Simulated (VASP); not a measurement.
Input:

```cif
data_GaSb
_chemical_formula_sum 'Ga1 Sb1'
_space_group_name_H-M_alt 'P 1'
_space_group_IT_number 1
_cell_length_a 4.31961
_cell_length_b 4.31961
_cell_length_c 4.31961
_cell_angle_alpha 60.000
_cell_angle_beta 60.000
_cell_angle_gamma 60.000
loop_
_space_group_symop_operation_xyz
  'x, y, z'
loop_
_atom_site_label
_atom_site_type_symbol
_atom_site_fract_x
_atom_site_fract_y
_atom_site_fract_z
_atom_site_occupancy
Ga1 Ga 0.00000 0.00000 0.00000 1
Sb1 Sb 0.25000 0.25000 0.25000 1
```

Calculation: PBEsol GGA, VASP's PBE PAW potentials (set 64) (plane waves; VASP). Numerical set-up: 480 eV cut-off, 10×10×10 Γ-centred mesh, first-order Methfessel-Paxton smearing of 0.10 eV, potentials Ga_d Sb.

Each relaxation starts from this cell; other phases were not tried.

Task: The cell is relaxed at 2 GPa. What happens?

Result: The volume per atom goes from 28.50 to 27.57 Å³ (-3.3 %), and the conventional cubic cell becomes a = b = c = 6.042 Å, α = β = γ = 90.00°, space group F-43m.

Task: The cell is relaxed at 15 GPa. What happens?

Result: The volume per atom goes from 28.50 to 23.71 Å³ (-16.8 %), and the conventional cubic cell becomes a = b = c = 5.746 Å, α = β = γ = 90.00°, space group F-43m.

Failed runs are left out, and for metals the shear rows, which the mesh's noise covers.

The compound is GaSb in the zinc blende structure.
